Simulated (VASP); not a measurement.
Level of theory: PBE0 hybrid, VASP's PBE PAW potentials (set 64) (plane waves; VASP).

Input for VASP

File POSCAR:
```
ZnSnO3
1
    2.6754450000     1.5446690000     4.7414830000
   -2.6754450000     1.5446690000     4.7414830000
    0.0000000000    -3.0893380000     4.7414830000
Zn Sn O
2 2 6
Direct
  0.2840700000   0.2840700000   0.2840700000
  0.7840700000   0.7840700000   0.7840700000
  0.0018400000   0.0018400000   0.0018400000
  0.5018400000   0.5018400000   0.5018400000
  0.8927700000   0.2128100000   0.6071000000
  0.6071000000   0.8927700000   0.2128100000
  0.2128100000   0.6071000000   0.8927700000
  0.1071000000   0.7128100000   0.3927700000
  0.7128100000   0.3927700000   0.1071000000
  0.3927700000   0.1071000000   0.7128100000
```

**KPOINTS**
```
Automatic mesh
0
Gamma
 2 2 2
0 0 0
```

**INCAR**
```
SYSTEM = ZnSnO3
PREC = Accurate
ENCUT = 400
EDIFF = 1E-6
NELM = 100
ALGO = Normal
LREAL = .FALSE.
LASPH = .TRUE.
ISMEAR = -1
SIGMA = 0.02
GGA = PE
AEXX = 0.25
HFRCUT = -1
LHFCALC = .TRUE.
PRECFOCK = Fast
ISYM = 3
LMAXMIX = 4
LWAVE = .FALSE.
LCHARG = .FALSE.
ISIF = 2
```

POTCAR, in this order: Zn Sn_d O (PBE.64 set). Program: vasp_std.

What will the output report for the number of irreducible k-points (NKPTS), largest plane-wave count, number of space-group operations, FFT grid (NGX, NGY, NGZ)?

| Quantity | Value |
|---|---|
| number of irreducible k-points (NKPTS) | 4 |
| largest plane-wave count | 2146 |
| number of space-group operations | 6 |
| FFT grid (NGX, NGY, NGZ) | 40 × 40 × 40 |

The structure comes from a computed database's ZnSnO3 entry; how it stands against other phases isn't given here. The cell was not relaxed at this level. The k-mesh is coarse (spacing up to 0.71 per Å, 2π included), so energies and gaps from such a run may not be converged in it; the counts in the table are fixed by the setup. The run is one of a series of settings (AEXX = 0.25, HFRCUT = -1, ISYM = 3, LHFCALC = .TRUE., PRECFOCK = Fast, KPOINTS 2×2×2 Γ-centred mesh against the base run), some of them coarse on purpose.
